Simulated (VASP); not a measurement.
An input for the unnamed code (written as the equivalent of a VASP run, and not itself run):

Unnamed-code input:
```yaml
crystal:
  lattice:
    - [0.0000000, 4.2983951, 4.2983951]
    - [4.2983951, 0.0000000, 4.2983951]
    - [4.2983951, 4.2983951, 0.0000000]
  atoms:
    - { symbol: Rb, position: [0.2500000, 0.2500000, 0.2500000] }
    - { symbol: Rb, position: [0.7500000, 0.7500000, 0.7500000] }
    - { symbol: Te, position: [1.0000000, 0.0000000, 1.0000000] }
kpoints:
  mp_grid: { grid: [4, 4, 4] }
hamiltonian:
  xc: pbe
  pseudopotentials: { kind: paw }
scf:
  occupations: { method: gaussian, width: 0.05 }
  max_iter: 100
output: { forces: true, stress: true, eigenvalues: true }
```

**Question.** Translate this input to VASP (INCAR, KPOINTS, POSCAR, choice of POTCAR).

**Answer.** One answer among several that fit: 
**POSCAR**
```
Rb2Te
1
    0.0000000000     4.2983951422     4.2983951422
    4.2983951422     0.0000000000     4.2983951422
    4.2983951422     4.2983951422     0.0000000000
Rb Te
2 1
Direct
  0.2500000000   0.2500000000   0.2500000000
  0.7500000000   0.7500000000   0.7500000000
  1.0000000000   0.0000000000   1.0000000000
```

**KPOINTS**
```
Automatic mesh
0
Gamma
4 4 4
0 0 0
```

INCAR:
```
ALGO = Normal
EDIFF = 1E-6
ENCUT = 400
GGA = PE
ISMEAR = 0
LASPH = .TRUE.
LCHARG = .TRUE.
LMAXMIX = 4
LREAL = .FALSE.
LWAVE = .FALSE.
NELM = 100
PREC = Accurate
SIGMA = 0.05
SYSTEM = Rb2Te
```

POTCAR, in this order: Rb_sv Te (PBE.64 set). Program: vasp_std.

The two are equivalent in intent, not identical: each code has its own PAW files, so the cut-off isn't converted (ENCUT is set for VASP's; basis.ecutwfc is left out, and the unnamed code then takes the one that its files recommend); the unnamed code stops its SCF on the density residual and VASP on the energy change (EDIFF).

The structure comes from a computed database's Rb2Te entry (Fm-3m); how it stands against other phases isn't given here. It was relaxed first.
